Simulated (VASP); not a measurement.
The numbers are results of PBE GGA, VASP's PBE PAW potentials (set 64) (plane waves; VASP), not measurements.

VASP ran on this input.

**INCAR**
```
IDIPOL  =  3
NELMIN  =  4
ENCUT  =  400   ! plane-wave cut-off (eV)
SYSTEM  =  AgI(100) slab
EDIFF  =  1E-5
EDIFFG  =  -0.03
PREC  =  Normal
NELM  =  100
LMAXMIX  =  4   ! l cut-off of mixed one-centre charges
LREAL  =  .FALSE.
IBRION  =  2   ! conjugate gradients
SIGMA  =  0.05
ISIF  =  2   ! forces and stress, cell fixed
DIPOL  =  0.5 0.5 0.5
LDIPOL  =  .TRUE.
LWAVE  =  .TRUE.
LASPH  =  .TRUE.   ! aspherical one-centre terms
NSW  =  50   ! most ionic steps
ALGO  =  Normal
ISMEAR  =  0   ! Gaussian
LCHARG  =  .FALSE.
GGA  =  PE
```

File POSCAR:
```
AgI(100) slab
1
    7.6539395512     0.0000000000     0.0000000000
    0.0000000000     4.6837752931     0.0000000000
    0.0000000000     0.0000000000    27.4752605685
Ag I
6 6
Direct
  0.0000000000   0.0000000000   0.6722390000
  0.5000000000   0.5000000000   0.6230280000
  0.0000000000   0.5000000000   0.5246060000
  0.5000000000   0.0000000000   0.4753940000
  0.0000000000   0.0000000000   0.3769720000
  0.5000000000   0.5000000000   0.3277610000
  0.3750000000   0.0000000000   0.6722390000
  0.8750000000   0.5000000000   0.6230280000
  0.3750000000   0.5000000000   0.5246060000
  0.8750000000   0.0000000000   0.4753940000
  0.3750000000   0.0000000000   0.3769720000
  0.8750000000   0.5000000000   0.3277610000
```

### KPOINTS
```
Regular mesh
0
G
  3 4 1
0 0 0
```

POTCAR, in this order: Ag I (PBE.64 set). Program: vasp_std.

What VASP printed:

File OSZICAR:
```
...
DAV:   2    -0.283146530955E+02   -0.16336E+00   -0.16602E+00   848   0.616E+00    0.718E-01
DAV:   3    -0.283150556793E+02   -0.40258E-03   -0.28336E-02   904   0.747E-01    0.580E-01
DAV:   4    -0.283141318560E+02    0.92382E-03   -0.14164E-03   880   0.165E-01    0.374E-01
DAV:   5    -0.283137464201E+02    0.38544E-03   -0.22249E-03   872   0.179E-01    0.715E-02
DAV:   6    -0.283138037319E+02   -0.57312E-04   -0.14842E-04   896   0.501E-02    0.535E-02
DAV:   7    -0.283138242361E+02   -0.20504E-04   -0.23178E-05   624   0.180E-02    0.289E-02
DAV:   8    -0.283138698292E+02   -0.45593E-04   -0.14995E-05   608   0.171E-02    0.624E-03
DAV:   9    -0.283138836616E+02   -0.13832E-04   -0.28744E-06   592   0.648E-03    0.290E-03
DAV:  10    -0.283138960980E+02   -0.12436E-04   -0.11972E-06   544   0.332E-03    0.177E-03
DAV:  11    -0.283139155295E+02   -0.19432E-04   -0.27674E-06   568   0.419E-03    0.106E-03
DAV:  12    -0.283139193193E+02   -0.37898E-05   -0.41549E-07   568   0.153E-03
   8 F= -.28313919E+02 E0= -.28313919E+02  d E =-.630155E-01
       N       E                     dE             d eps       ncg     rms          rms(c)
DAV:   1    -0.274069917501E+02    0.90692E+00   -0.10455E+03   768   0.113E+02    0.697E+00
DAV:   2    -0.283757165429E+02   -0.96872E+00   -0.10040E+01   856   0.149E+01    0.287E+00
DAV:   3    -0.283744517755E+02    0.12648E-02   -0.20529E-01   888   0.250E+00    0.234E+00
DAV:   4    -0.283716303193E+02    0.28215E-02   -0.12831E-02   888   0.466E-01    0.179E+00
DAV:   5    -0.283677860865E+02    0.38442E-02   -0.81739E-03   848   0.382E-01    0.811E-01
DAV:   6    -0.283676067200E+02    0.17937E-03   -0.49735E-03   896   0.271E-01    0.152E-01
DAV:   7    -0.283677001599E+02   -0.93440E-04   -0.40600E-04   856   0.799E-02    0.107E-01
DAV:   8    -0.283677632251E+02   -0.63065E-04   -0.27793E-05   672   0.219E-02    0.622E-02
DAV:   9    -0.283678592017E+02   -0.95977E-04   -0.41118E-05   688   0.328E-02    0.125E-02
DAV:  10    -0.283678711421E+02   -0.11940E-04   -0.62505E-06   592   0.102E-02    0.111E-02
DAV:  11    -0.283678947687E+02   -0.23627E-04   -0.24031E-06   536   0.506E-03    0.552E-03
DAV:  12    -0.283679222906E+02   -0.27522E-04   -0.32497E-06   568   0.474E-03    0.303E-03
DAV:  13    -0.283679292173E+02   -0.69267E-05   -0.63112E-07   552   0.196E-03
   9 F= -.28367929E+02 E0= -.28367929E+02  d E =-.117025E+00
       N       E                     dE             d eps       ncg     rms          rms(c)
DAV:   1    -0.283189690610E+02    0.48953E-01   -0.64071E+01   768   0.270E+01    0.223E+00
DAV:   2    -0.283922553542E+02   -0.73286E-01   -0.76661E-01   808   0.381E+00    0.641E-01
DAV:   3    -0.283927159547E+02   -0.46060E-03   -0.12156E-02   912   0.485E-01    0.433E-01
DAV:   4    -0.283923911014E+02    0.32485E-03   -0.12253E-03   880   0.153E-01    0.185E-01
DAV:   5    -0.283924300592E+02   -0.38958E-04   -0.31693E-04   912   0.621E-02    0.431E-02
DAV:   6    -0.283924268855E+02    0.31737E-05   -0.33584E-05   760   0.230E-02
  10 F= -.28392427E+02 E0= -.28392427E+02  d E =-.244977E-01
       N       E                     dE             d eps       ncg     rms          rms(c)
DAV:   1    -0.283923963628E+02    0.33696E-04   -0.45094E-02   800   0.713E-01    0.521E-02
DAV:   2    -0.283924542037E+02   -0.57841E-04   -0.56815E-04   848   0.102E-01    0.204E-02
DAV:   3    -0.283924576450E+02   -0.34413E-05   -0.74964E-06   520   0.129E-02    0.136E-02
DAV:   4    -0.283924651537E+02   -0.75087E-05   -0.31639E-06   536   0.756E-03
  11 F= -.28392465E+02 E0= -.28392465E+02  d E =-.245359E-01
       N       E                     dE             d eps       ncg     rms          rms(c)
DAV:   1    -0.283903592910E+02    0.20984E-02   -0.80348E+00   784   0.962E+00    0.492E-01
DAV:   2    -0.283973859697E+02   -0.70267E-02   -0.72250E-02   832   0.127E+00    0.177E-01
DAV:   3    -0.283974202107E+02   -0.34241E-04   -0.10560E-03   912   0.147E-01    0.123E-01
DAV:   4    -0.283973934171E+02    0.26794E-04   -0.11081E-04   896   0.484E-02    0.628E-02
DAV:   5    -0.283974018656E+02   -0.84485E-05   -0.47276E-05   896   0.309E-02
  12 F= -.28397402E+02 E0= -.28397402E+02  d E =-.493671E-02
       N       E                     dE             d eps       ncg     rms          rms(c)
DAV:   1    -0.283858670694E+02    0.11526E-01   -0.15813E+01   784   0.135E+01    0.701E-01
DAV:   2    -0.283997159442E+02   -0.13849E-01   -0.14247E-01   832   0.178E+00    0.253E-01
DAV:   3    -0.283997802395E+02   -0.64295E-04   -0.20889E-03   912   0.207E-01    0.176E-01
DAV:   4    -0.283997167122E+02    0.63527E-04   -0.22453E-04   888   0.699E-02    0.882E-02
DAV:   5    -0.283997279133E+02   -0.11201E-04   -0.95071E-05   904   0.438E-02    0.171E-02
DAV:   6    -0.283997278234E+02    0.89920E-07   -0.19806E-05   536   0.171E-02
  13 F= -.28399728E+02 E0= -.28399728E+02  d E =-.726267E-02
       N       E                     dE             d eps       ncg     rms          rms(c)
DAV:   1    -0.283997395988E+02   -0.11686E-04   -0.30581E+00   784   0.595E+00    0.208E-01
DAV:   2    -0.284022919951E+02   -0.25524E-02   -0.26066E-02   840   0.777E-01    0.873E-02
DAV:   3    -0.284023054085E+02   -0.13413E-04   -0.38500E-04   912   0.873E-02    0.612E-02
DAV:   4    -0.284022980350E+02    0.73735E-05   -0.33260E-05   752   0.287E-02
  14 F= -.28402298E+02 E0= -.28402298E+02  d E =-.257021E-02
       N       E                     dE             d eps       ncg     rms          rms(c)
DAV:   1    -0.283834336677E+02    0.18872E-01   -0.27607E+01   768   0.179E+01    0.644E-01
DAV:   2    -0.284064299729E+02   -0.22996E-01   -0.23515E-01   840   0.233E+00    0.268E-01
DAV:   3    -0.284065660930E+02   -0.13612E-03   -0.34971E-03   912   0.263E-01    0.189E-01
DAV:   4    -0.284064682006E+02    0.97892E-04   -0.28553E-04   888   0.824E-02    0.996E-02
DAV:   5    -0.284064827871E+02   -0.14587E-04   -0.17679E-04   912   0.537E-02    0.211E-02
DAV:   6    -0.284064811818E+02    0.16054E-05   -0.26502E-05   632   0.176E-02
  15 F= -.28406481E+02 E0= -.28406481E+02  d E =-.675336E-02
       N       E                     dE             d eps       ncg     rms          rms(c)
DAV:   1    -0.284049366473E+02    0.15461E-02   -0.20847E+00   768   0.490E+00    0.168E-01
DAV:   2    -0.284066771096E+02   -0.17405E-02   -0.17773E-02   864   0.641E-01    0.739E-02
DAV:   3    -0.284066861252E+02   -0.90156E-05   -0.26215E-04   904   0.719E-02    0.520E-02
DAV:   4    -0.284066816875E+02    0.44377E-05   -0.23282E-05   632   0.247E-02
  16 F= -.28406682E+02 E0= -.28406682E+02  d E =-.695386E-02
       N       E                     dE             d eps       ncg     rms          rms(c)
DAV:   1    -0.284067467159E+02   -0.60591E-04   -0.11077E+00   768   0.354E+00    0.305E-01
DAV:   2    -0.284086300587E+02   -0.18833E-02   -0.19839E-02   840   0.550E-01    0.105E-01
DAV:   3    -0.284086404479E+02   -0.10389E-04   -0.26403E-04   904   0.723E-02    0.736E-02
DAV:   4    -0.284086358210E+02    0.46269E-05   -0.36629E-05   680   0.289E-02
  17 F= -.28408636E+02 E0= -.28408636E+02  d E =-.195413E-02
       N       E                     dE             d eps       ncg     rms          rms(c)
DAV:   1    -0.284014202955E+02    0.72202E-02   -0.52359E+00   768   0.770E+00    0.668E-01
DAV:   2    -0.284103232172E+02   -0.89029E-02   -0.93804E-02   832   0.120E+00    0.230E-01
DAV:   3    -0.284103667157E+02   -0.43499E-04   -0.12509E-03   904   0.157E-01    0.161E-01
DAV:   4    -0.284103283805E+02    0.38335E-04   -0.18356E-04   896   0.639E-02    0.733E-02
DAV:   5    -0.284103399352E+02   -0.11555E-04   -0.68300E-05   840   0.332E-02    0.183E-02
DAV:   6    -0.284103389023E+02    0.10329E-05   -0.54793E-06   520   0.995E-03
  18 F= -.28410339E+02 E0= -.28410339E+02  d E =-.365721E-02
```

OUTCAR:
```
------------------------ aborting loop because EDIFF is reached ----------------------------------------
  FORCE on cell =-STRESS in cart. coord.  units (eV):
  Direction    XX          YY          ZZ          XY          YZ          ZX
  --------------------------------------------------------------------------------------
  Total       -0.2593525     -0.5454492     -0.1805033      0.0000000      0.0000000      0.0000000
  in kB       -0.4218694     -0.8872418     -0.2936114      0.0000000      0.0000000      0.0000000
  external PRESSURE =      -0.5342409 kB  Pullay stress =       0.0000000 kB
  volume of cell :      984.97
      direct lattice vectors                 reciprocal lattice vectors
     7.653939551  0.000000000  0.000000000     0.130651672  0.000000000  0.000000000
     0.000000000  4.683775293  0.000000000     0.000000000  0.213502984  0.000000000
     0.000000000  0.000000000 27.475260569     0.000000000  0.000000000  0.036396379
 POSITION                                       TOTAL-FORCE (eV/Angst)
 -----------------------------------------------------------------------------------
      0.37093      0.00000     17.68940        -0.004985      0.000000     -0.019618
      3.58727      2.34189     17.17551         0.025489      0.000000      0.011707
      7.60954      2.34189     14.41584        -0.008235      0.000000      0.000463
      3.78257      0.00000     13.05942        -0.008235      0.000000     -0.000463
      7.41424      0.00000     10.29976         0.025489      0.000000     -0.011707
      4.19790      2.34189      9.78586        -0.004985      0.000000      0.019618
      2.94180      0.00000     18.61706        -0.022131      0.000000      0.011485
      6.58913      2.34189     17.09902         0.010428      0.000000      0.012863
      2.81989      2.34189     14.42083        -0.000566      0.000000      0.001066
      6.64686      0.00000     13.05443        -0.000566      0.000000     -0.001066
      2.76216      0.00000     10.37624         0.010428      0.000000     -0.012863
      6.76877      2.34189      8.85820        -0.022131      0.000000     -0.011485
 -----------------------------------------------------------------------------------
    total drift:                               -0.002711      0.000000     -0.000000
  FREE ENERGIE OF THE ION-ELECTRON SYSTEM (eV)
  ---------------------------------------------------
  free  energy   TOTEN  =       -28.4103389023 eV

  energy  without entropy=      -28.4103389023  energy(sigma->0) =      -28.41033890

 reached required accuracy - stopping structural energy minimisation
```
(Selected blocks of OUTCAR.)

**CONTCAR**
```
AgI(100) slab
   1.00000000000000
     7.6539395511999997    0.0000000000000000    0.0000000000000000
     0.0000000000000000    4.6837752931000001    0.0000000000000000
     0.0000000000000000    0.0000000000000000   27.4752605685000013
  Ag              I
     6     6
Direct
     0.0484623711800981    0.0000000000000000    0.6438301617206190
     0.4686831209601410    0.5000000000000000    0.6251261950017248
     0.9941987796347515    0.5000000000000000    0.5246842580983989
     0.4941987796347515    0.0000000000000000    0.4753157419016012
     0.9686831209601410    0.0000000000000000    0.3748738049982751
     0.5484623711800982    0.5000000000000000    0.3561698382793811
     0.3843509057025412    0.0000000000000000    0.6775936040478889
     0.8608811956902980    0.5000000000000000    0.6223425907365068
     0.3684236268321703    0.5000000000000000    0.5248660064184870
     0.8684236268321703    0.0000000000000000    0.4751339935815130
     0.3608811956902980    0.0000000000000000    0.3776574092634932
     0.8843509057025413    0.5000000000000000    0.3224063959521110
```

The cell is a thin slab with vacuum, built from AgI (wurtzite): (100) face.
